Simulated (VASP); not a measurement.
# ZnSe4O8 (a cell with a defect) in VASP: a series of runs

Runs on ZnSe4O8 (a cell with a defect). Level: PBE. Tasks: single point.

All numbers are computed with VASP 6.6.1; they aren't measurements. Logs are shortened: lines on timing, memory, paths and dates and some standing lists are left out, and cuts for length are marked.

## Step 1: The crystal as given

The cell holds a defect, 13 atoms: a = 5.230 Å, b = 4.698 Å, c = 7.864 Å, α = 90.62°, β = 90.90°, γ = 89.86°.

The cell was built by a generator and needn't be a form met in nature.

## Step 2: Single point, PBE

File INCAR:

```
SYSTEM = ZnSe4O8
  PREC = Accurate
  ENCUT = 520
  EDIFF = 1E-6
  ISMEAR = -1
  SIGMA = 0.05
  LREAL = .FALSE.
  LASPH = .TRUE.
  NELM = 100
  ALGO = Normal
  ISIF = 2
  LWAVE = .FALSE.
  LCHARG = .FALSE.
  GGA = PE
  NBANDS = 54
```

File KPOINTS:

```
Automatic mesh
0
G
  3 3 2
  0 0 0
```

File POSCAR:

```
ZnSe4O8
1.0
    5.2293890000      0.0062170000     -0.0412650000
    0.0054800000      4.6979130000     -0.0252800000
   -0.0612680000     -0.0425870000      7.8640340000
O Se Zn
8 4 1
Direct
    0.2829241683      0.1576959841      0.8530996204
    0.7072893810      0.8816506036      0.3582090850
    0.7506683717      0.1278580373      0.8348989312
    0.2795896756      0.8723260049      0.3162910625
    0.5480257084      0.5707407815      0.9659899242
    0.4836764053      0.4208916250      0.4588783628
    0.9859887312      0.7255674252      0.6995451914
   -0.0001863129      0.2904869439      0.1495816043
    0.5014585606      0.2541699702      1.0054470904
    0.4972698768      0.7495352891      0.5054853646
   -0.0066716759      0.1116287073      0.3608725073
    1.0101741589      0.8750940566      0.8786013914
    0.9797635159      0.6691154505      0.2014315020
```

Potentials or basis: VASP PAW PBE potentials, release 64 (O, Se, Zn).

Run with:

```bash
cat potpaw_PBE.64/O/POTCAR potpaw_PBE.64/Se/POTCAR potpaw_PBE.64/Zn/POTCAR > POTCAR
mpirun -np 1 vasp_std > vasp.out
```

OUTCAR:

```text
SYSTEM = ZnSe4O8
   PREC = Accurate
   ENCUT = 520
   EDIFF = 1E-6
   ISMEAR = -1
   LREAL = .FALSE.
   LASPH = .TRUE.
   NELM = 100
   ISIF = 2
   GGA = PE

 ion  position               nearest neighbor table
   1  0.283  0.158  0.853-   9 1.70  12 1.96
   2  0.707  0.882  0.358-  10 1.73  11 1.85  13 2.14
   3  0.751  0.128  0.835-  12 1.83   9 1.97
   4  0.280  0.872  0.316-  11 1.90  10 1.95  13 2.03
   5  0.548  0.571  0.966-   9 1.54
   6  0.484  0.421  0.459-  10 1.58
   7  0.986  0.726  0.700-  12 1.57
   8  1.000  0.290  0.150-  13 1.82  11 1.87
   9  0.501  0.254  0.005-   5 1.54   1 1.70   3 1.97
  10  0.497  0.750  0.505-   6 1.58   2 1.73   4 1.95
  11  0.993  0.112  0.361-   2 1.85   8 1.87   4 1.90  13 2.42  13 2.92
  12  0.010  0.875  0.879-   7 1.57   3 1.83   1 1.96  13 2.73
  13  0.980  0.669  0.201-   8 1.82   4 2.03   2 2.14  11 2.42  12 2.73  11 2.92

  LATTYP: Found a triclinic cell.
 ALAT       =     7.8643879720
 B/A-ratio  =     0.6649666220
 C/A-ratio  =     0.5973744212
 COS(alpha) =     0.0023976828
 COS(beta)  =     0.0108049646
 COS(gamma) =     0.0156871242

  Lattice vectors:

 A1 = (  -0.0612680000,  -0.0425870000,   7.8640340000)
 A2 = (  -5.2293890000,  -0.0062170000,   0.0412650000)
 A3 = (  -0.0054800000,  -4.6979130000,   0.0252800000)

Analysis of symmetry for initial positions (statically):
=====================================================================
 Subroutine PRICEL returns:
 Original cell was already a primitive cell.

 Routine SETGRP: Setting up the symmetry group for a
 triclinic supercell.

 Subroutine GETGRP returns: Found  1 space group operations
 (whereof  1 operations were pure point group operations)
 out of a pool of  2 trial point group operations.

The static configuration has the point symmetry C_1 .

Analysis of symmetry for dynamics (positions and initial velocities):
=====================================================================
 Subroutine PRICEL returns:
 Original cell was already a primitive cell.

 Routine SETGRP: Setting up the symmetry group for a
 triclinic supercell.

 Subroutine GETGRP returns: Found  1 space group operations
 (whereof  1 operations were pure point group operations)
 out of a pool of  2 trial point group operations.

The dynamic configuration has the point symmetry C_1 .

 Subroutine INISYM returns: Found  1 space group operations
[... 115 lines left out ...]
   NELECT =      84.0000    total number of electrons
   NUPDOWN=      -1.0000    fix difference up-down
   EMIN   =  10.00;   EMAX   =-10.00  energy-range for DOS
   EFERMI =   0.00;   METHOD = LEGACY
   ISMEAR =    -1;   SIGMA  =   0.05  broadening in eV -4-tet -1-fermi 0-gaus
   EFERMI_NEDOS =   21; number of points for ismear=-14 and -15
   IALGO  =     38    algorithm
   IMIX   =      4    mixing-type and parameters
     AMIX     =   0.40;   BMIX     =  1.00
     AMIX_MAG =   1.60;   BMIX_MAG =  1.00
  volume/ion in A,a.u.               =      14.86       100.28
  Fermi-wavevector in a.u.,A,eV,Ry     =   1.240264  2.343759 20.929226  1.538255
  Thomas-Fermi vector in A             =   2.374712
   LORBIT       =      0    0 simple, 1 ext, 2 COOP (PROOUT), +10 PAW based schemes
   GGA     = PE    functional components
   LHFCALC =     F    Hartree Fock is set to
   AEXX    =    0.0000 exact exchange contribution
   IVDW    =     0    specifies the selected vdW correction
   LEPSILON=     F    determine dielectric tensor
   LRPA    =     F    only Hartree local field effects (RPA)
 non-spin polarized calculation
  energy-cutoff  :      520.00
  volume of cell :      193.18
 maximum number of plane-waves:      5219
   NGX = 19   NGY = 17   NGZ = 29

 number of electron      84.0000005 magnetization

 Free energy of the ion-electron system (eV)
  ---------------------------------------------------
  ext. energy  EPLUGINS =         0.00000000
  ---------------------------------------------------
  free energy    TOTEN  =       -58.58555178 eV

  energy without entropy =      -58.56328112  energy(sigma->0) =      -58.57441645

 E-fermi :   4.0918     XC(G=0):  -9.4635

 val. band max:        4.0182572369   @ k =  -0.3333   0.3333   0.0000
 cond. band min:       4.1524432179   @ k =  -0.0000   0.3333  -0.0000
 fundamental gap:      0.1341859811
 Fermi energy:         4.0917958818

 k-point     1 :       0.0000    0.0000    0.0000
  band No.  band energies     occupation
      1     -19.8627      2.00000
      2     -19.7164      2.00000
      3     -18.6402      2.00000
      4     -17.5099      2.00000
      5     -16.9952      2.00000
      6     -16.8954      2.00000
[... 559 lines left out ...]
     53       8.5346      0.00000
     54       9.0637      0.00000

------------------------ aborting loop because EDIFF is reached ----------------------------------------

  FORCE on cell =-STRESS in cart. coord.  units (eV):
  Direction    XX          YY          ZZ          XY          YZ          ZX
  --------------------------------------------------------------------------------------
  -------------------------------------------------------------------------------------
  Total       18.6442782     27.4016477     12.3976953      5.7885231     -0.9390051     -1.4829822
  in kB      154.6303618    227.2615033    102.8229724     48.0083710     -7.7878420    -12.2994345
  external PRESSURE =     161.5716125 kB  Pullay stress =       0.0000000 kB

 VOLUME and BASIS-vectors are now :
 -----------------------------------------------------------------------------
  energy-cutoff  :      520.00
  volume of cell :      193.18
      direct lattice vectors                 reciprocal lattice vectors
     5.229389000  0.006217000 -0.041265000     0.191238933 -0.000215064  0.001488761
     0.005480000  4.697913000 -0.025280000    -0.000243987  0.212866954  0.001150862
    -0.061268000 -0.042587000  7.864034000     0.001002705  0.000683161  0.127172712

 POSITION                                       TOTAL-FORCE (eV/Angst)
 -----------------------------------------------------------------------------------
      1.42812      0.70627      6.69314        -1.608181     -0.259356     -1.578641
      3.68158      4.13106      2.76549         0.919745     -0.749367     -0.609745
      3.87508      0.56978      6.53146         0.674591     -0.720065      1.077730
      1.44748      4.08638      2.45373        -0.509904      0.121812      1.288394
      2.80978      2.64356      7.55953         0.263862      5.942016     -0.715489
      2.50352      1.96078      3.57804         0.178751     -3.552936     -0.714870
      5.11723      3.38499      5.44222         0.352892     -1.813934     -3.501082
      5.22084      1.36453      1.12771         0.214877      0.503918      0.432066
      2.62338      1.19695      0.01572         1.254902     -5.363064      1.203166
      2.57355      3.50282      3.93569        -2.100989      2.033549      3.090755
      5.17300      0.51523      2.79410         1.599092      0.964217     -1.492165
      0.00417      4.07376      6.88681        -1.002739      2.564946      2.273966
      5.11489      3.14096      1.52672        -0.236899      0.328264     -0.754085
 -----------------------------------------------------------------------------------
    total drift:                                0.000123      0.000325      0.000245

  FREE ENERGIE OF THE ION-ELECTRON SYSTEM (eV)
  ---------------------------------------------------
  free  energy   TOTEN  =       -58.5855517848 eV

  energy  without entropy=      -58.5632811193  energy(sigma->0) =      -58.57441645
```

OSZICAR:

```text
N       E                     dE             d eps       ncg     rms          rms(c)
DAV:   1     0.784670489917E+03    0.78467E+03   -0.40551E+04  1080   0.156E+03
DAV:   2     0.276749232273E+02   -0.75700E+03   -0.72073E+03  1224   0.382E+02
DAV:   3    -0.686840453598E+02   -0.96359E+02   -0.94072E+02  1232   0.147E+02
DAV:   4    -0.723182780746E+02   -0.36342E+01   -0.35603E+01  1272   0.297E+01
DAV:   5    -0.724029281878E+02   -0.84650E-01   -0.84138E-01  1312   0.428E+00    0.338E+01
DAV:   6    -0.584435303664E+02    0.13959E+02   -0.54916E+01  1536   0.730E+01    0.175E+01
DAV:   7    -0.587133768256E+02   -0.26985E+00   -0.94305E+00  1290   0.187E+01    0.939E+00
DAV:   8    -0.586577018113E+02    0.55675E-01   -0.15836E+00  1558   0.109E+01    0.340E+00
DAV:   9    -0.585874490213E+02    0.70253E-01   -0.29941E-01  1408   0.374E+00    0.773E-01
DAV:  10    -0.585843048548E+02    0.31442E-02   -0.85398E-02  1196   0.141E+00    0.299E-01
DAV:  11    -0.585850924341E+02   -0.78758E-03   -0.10114E-02  1256   0.568E-01    0.186E-01
DAV:  12    -0.585853517250E+02   -0.25929E-03   -0.13086E-03  1252   0.213E-01    0.825E-02
DAV:  13    -0.585855244196E+02   -0.17269E-03   -0.36904E-04  1198   0.100E-01    0.289E-02
DAV:  14    -0.585855432102E+02   -0.18791E-04   -0.40656E-05  1288   0.429E-02    0.136E-02
DAV:  15    -0.585855510425E+02   -0.78322E-05   -0.13046E-05  1260   0.201E-02    0.512E-03
DAV:  16    -0.585855517848E+02   -0.74236E-06   -0.14449E-06   720   0.699E-03
   1 F= -.58585552E+02 E0= -.58574416E+02  d E =-.222707E-01
```

Wall time 86 s (1 thread of Intel Xeon 6975P-C (Granite Rapids), shared host); peak memory 0.31 GiB.

What came out:

| Property | Result |
| --- | --- |
| Free energy | -58.5856 eV |
| Pressure | 16.2 GPa |
| Largest force | 5.991 eV/Å |
| Band gap on the k mesh | 0.13 eV, indirect (least direct gap 0.41 eV) |

Forces on the atoms (eV/Å):
```
O   -1.608 -0.259 -1.579
O    0.920 -0.749 -0.610
O    0.675 -0.720  1.078
O   -0.510  0.122  1.288
O    0.264  5.942 -0.715
O    0.179 -3.553 -0.715
O    0.353 -1.814 -3.501
O    0.215  0.504  0.432
Se   1.255 -5.363  1.203
Se  -2.101  2.034  3.091
Se   1.599  0.964 -1.492
Se  -1.003  2.565  2.274
Zn  -0.237  0.328 -0.754
```

Stress tensor (GPa, compression positive):
```
15.46  4.80 -1.23
 4.80 22.73 -0.78
-1.23 -0.78 10.28
```

Levels at points of the mesh, in eV from the valence-band top:
| k point | band 40 | band 41 | band 42 | band 43 | band 44 | band 45 |
| --- | --- | --- | --- | --- | --- | --- |
| (0.00, 0.00, 0.00) | -3.42 | -2.98 | -0.95 | 0.42 | 0.68 | 0.98 |
| (0.00, 0.00, 0.50) | -3.36 | -2.96 | -0.84 | 0.20 | 0.93 | 0.96 |

Caveat: the k mesh is coarse (spacing up to 0.45 Å⁻¹), so the values aren't converged; so large a pressure means that the cell lies far from this level's equilibrium, or that cutoff or potentials fall short. A hybrid or GW would open this gap; PBE tends to underestimate it.

## Step 3: Single point, PBE

File INCAR:

```
SYSTEM = ZnSe4O8
PREC     = Accurate       ! precision mode
ENCUT    = 520            ! plane-wave cutoff, eV
EDIFF    = 1E-7           ! SCF threshold, eV
ISMEAR   = -1             ! smearing method
SIGMA    = 0.05           ! smearing width, eV
LREAL    = .False.        ! projectors in reciprocal space
LASPH    = .True.         ! aspherical terms in the spheres
NELM     = 100            ! most SCF steps
ALGO     = Fast           ! electronic algorithm
ISIF     = 2              ! what is computed and relaxed
LWAVE    = .False.        ! write WAVECAR
LCHARG   = .False.        ! write CHGCAR
GGA      = PE             ! functional
NBANDS   = 54             ! bands
```

File KPOINTS:

```
Automatic mesh
0
Gamma
  3 3 2
  0 0 0
```

File POSCAR:

```
ZnSe4O8
1.0
    5.2293890000      0.0062170000     -0.0412650000
    0.0054800000      4.6979130000     -0.0252800000
   -0.0612680000     -0.0425870000      7.8640340000
O Se Zn
8 4 1
Direct
    0.2754341176      0.1704701912      0.8393993814
    0.6949592583      0.8817676017      0.3573870076
    0.7633655841      0.0858964873      0.8491104876
    0.2717068451      0.8849119758      0.3203483807
    0.5732040157      0.6090179978      0.9745738941
    0.4679097485      0.3970348045      0.4501834981
    0.9936209238      0.6802559571      0.6941002084
    0.0037503663      0.3299708606      0.1085944468
    0.5065636385      0.2409191632      1.0110262475
    0.4804876126      0.7461763376      0.5268440675
   -0.0039749501      0.1174376329      0.3460696885
    1.0182096580      0.8810719968      0.8821188873
    0.9794427842      0.6768718354      0.1929976430
```

Potentials or basis: VASP PAW PBE potentials, release 64 (O, Se, Zn).

Run with:

```bash
cat potpaw_PBE.64/O/POTCAR potpaw_PBE.64/Se/POTCAR potpaw_PBE.64/Zn/POTCAR > POTCAR
mpirun -np 1 vasp_std > vasp.out
```

Wall time 99 s (1 thread of Intel Xeon 6975P-C (Granite Rapids), shared host); peak memory 0.32 GiB.

It converged, with:

```yaml
Free_energy: -58.7888 eV
Pressure: 2.7 GPa
Largest_force: 3.517 eV/Å
Band_gap_on_the_k_mesh: 0.45 eV, indirect (least direct gap 0.53 eV)
```

Forces on the atoms (eV/Å):
```
O    0.723 -0.019  0.172
O    1.523 -0.613  0.844
O   -2.421  1.647 -0.674
O   -0.877 -0.257  1.428
O   -1.292 -3.159  0.604
O    0.129  2.097  1.092
O    0.571  1.670  1.597
O    0.783 -1.115  0.808
Se   0.572  3.022 -1.706
Se  -0.016 -2.477 -1.313
Se  -0.466  0.621 -1.057
Se   1.469 -2.383 -1.911
Zn  -0.698  0.966  0.116
```

Stress tensor (GPa, compression positive):
```
 6.84 -3.23 -0.39
-3.23  1.60 -3.84
-0.39 -3.84 -0.19
```

Levels at points of the mesh, in eV from the valence-band top:
```tsv
k point	band 39	band 40	band 41	band 42	band 43	band 44	band 45	band 46
(0.00, 0.00, 0.00)	-2.50	-2.37	-2.35	-0.70	0.53	0.90	1.31	1.98
(0.00, 0.00, 0.50)	-2.43	-2.34	-2.29	-0.60	0.45	0.89	1.23	1.88
```

Caveat: the k mesh is coarse (spacing up to 0.45 Å⁻¹), so the values aren't converged.

## Step 4: Single point, PBE

File INCAR:

```
PREC = Accurate ; ENCUT = 520
EDIFF = 1E-6 ; ISMEAR = -1
SIGMA = 0.05 ; LREAL = False
LASPH = True ; NELM = 100
ALGO = Normal ; ISIF = 2
LWAVE = False ; LCHARG = True
GGA = PE ; LELF = True
LVHAR = True ; NBANDS = 54
```

File KPOINTS:

```
Automatic mesh
0
Gamma
  3 3 2
```

File POSCAR:

```
ZnSe4O8
1.0
    5.2293890000      0.0062170000     -0.0412650000
    0.0054800000      4.6979130000     -0.0252800000
   -0.0612680000     -0.0425870000      7.8640340000
O Se Zn
8 4 1
Direct
    0.2777567714      0.1721364164      0.8241416863
    0.7425173365      0.8531498328      0.3797619143
    0.7205120441      0.0860796229      0.8507291579
    0.2387414029      0.8773250014      0.3652707300
    0.5533207227      0.5669795998      0.9930689547
    0.4581090942      0.4211718457      0.4644786755
    1.0233516565      0.6911697162      0.7135128582
    0.0390181332      0.3061769926      0.0942881526
    0.5164326675      0.2438289985      1.0088544367
    0.4638165470      0.7287258049      0.5419724251
   -0.0058321921      0.1308386458      0.3250831489
    1.0306780886      0.8772813305      0.8773121535
    0.9725472040      0.6987664643      0.1860986329
```

Potentials or basis: VASP PAW PBE potentials, release 64 (O, Se, Zn).

Run with:

```bash
cat potpaw_PBE.64/O/POTCAR potpaw_PBE.64/Se/POTCAR potpaw_PBE.64/Zn/POTCAR > POTCAR
mpirun -np 1 vasp_std > vasp.out
```

OUTCAR:

```text
PREC = Accurate
   ENCUT = 520
   EDIFF = 1E-6
   ISMEAR = -1
   LREAL = False
   LASPH = True
   NELM = 100
   ISIF = 2
   GGA = PE

 ion  position               nearest neighbor table
   1  0.278  0.172  0.824-   9 1.93  12 1.95
   2  0.743  0.853  0.380-  11 1.91  10 2.04  13 2.08
   3  0.721  0.086  0.851-   9 1.80  12 1.90
   4  0.239  0.877  0.365-  11 1.77  10 1.94  13 2.13
   5  0.553  0.567  0.993-   9 1.54
   6  0.458  0.421  0.464-  10 1.56
   7  0.023  0.691  0.714-  12 1.55
   8  0.039  0.306  0.094-  13 2.00  11 2.02
[... 790 lines left out ...]
  energy-cutoff  :      520.00
  volume of cell :      193.18
      direct lattice vectors                 reciprocal lattice vectors
     5.229389000  0.006217000 -0.041265000     0.191238933 -0.000215064  0.001488761
     0.005480000  4.697913000 -0.025280000    -0.000243987  0.212866954  0.001150862
    -0.061268000 -0.042587000  7.864034000     0.001002705  0.000683161  0.127172712

 POSITION                                       TOTAL-FORCE (eV/Angst)
 -----------------------------------------------------------------------------------
      1.40295      0.77531      6.46527        -0.469217     -0.914213      0.512523
      3.86432      3.99647      2.93425        -1.338402     -0.454544      1.070460
      3.71619      0.37264      6.65826         1.594748     -0.711785     -1.047186
      1.23090      4.10753      2.84047         1.387997     -0.871358      0.288428
      2.83579      2.62477      7.77236         0.693095      5.946105     -0.556467
      2.36948      1.96170      3.62313        -0.224804     -3.980790     -1.214962
      0.08219      3.21681      5.59265        -0.263874     -2.244986     -3.787073
      0.19994      1.43462      0.73214         0.110697      1.859692      1.961470
      2.70142      1.14832      0.04216        -1.801997     -6.046378     -0.085609
      2.39626      3.40329      4.22453         1.478421      3.965900      0.487452
      5.17969      0.60701      2.51213        -1.054499      1.414388     -0.286414
      0.11148      4.08422      6.87577         0.129737      4.399998      3.362870
      5.07825      3.28087      1.40569        -0.241903     -2.362029     -0.705492
 -----------------------------------------------------------------------------------
    total drift:                                0.000298     -0.000024      0.001021

  FREE ENERGIE OF THE ION-ELECTRON SYSTEM (eV)
  ---------------------------------------------------
  free  energy   TOTEN  =       -59.0932383936 eV

  energy  without entropy=      -59.0932311180  energy(sigma->0) =      -59.09323476
```

Wall time 93 s (1 thread of Intel Xeon 6975P-C (Granite Rapids), shared host); peak memory 0.31 GiB.

What came out:

| Quantity | Value |
| --- | --- |
| Free energy | -59.0932 eV |
| Pressure | 10.9 GPa |
| Largest force | 6.310 eV/Å |
| Band gap on the k mesh | 1.11 eV, indirect (least direct gap 1.28 eV) |

Forces in eV/Å, atoms in the order of the input:
```
O   -0.469 -0.914  0.513
O   -1.338 -0.455  1.070
O    1.595 -0.712 -1.047
O    1.388 -0.871  0.288
O    0.693  5.946 -0.556
O   -0.225 -3.981 -1.215
O   -0.264 -2.245 -3.787
O    0.111  1.860  1.961
Se  -1.802 -6.046 -0.086
Se   1.478  3.966  0.487
Se  -1.054  1.414 -0.286
Se   0.130  4.400  3.363
Zn  -0.242 -2.362 -0.705
```

Levels at points of the mesh, in eV from the valence-band top:
| k point | band 39 | band 40 | band 41 | band 42 | band 43 | band 44 | band 45 | band 46 |
| --- | --- | --- | --- | --- | --- | --- | --- | --- |
| (0.00, 0.00, 0.00) | -2.08 | -2.02 | -1.74 | -0.39 | 1.29 | 1.58 | 2.12 | 2.42 |
| (0.00, 0.00, 0.50) | -2.07 | -1.98 | -1.69 | -0.33 | 1.26 | 1.51 | 2.18 | 2.25 |

Caveat: the k mesh is coarse (spacing up to 0.45 Å⁻¹), so the values aren't converged.
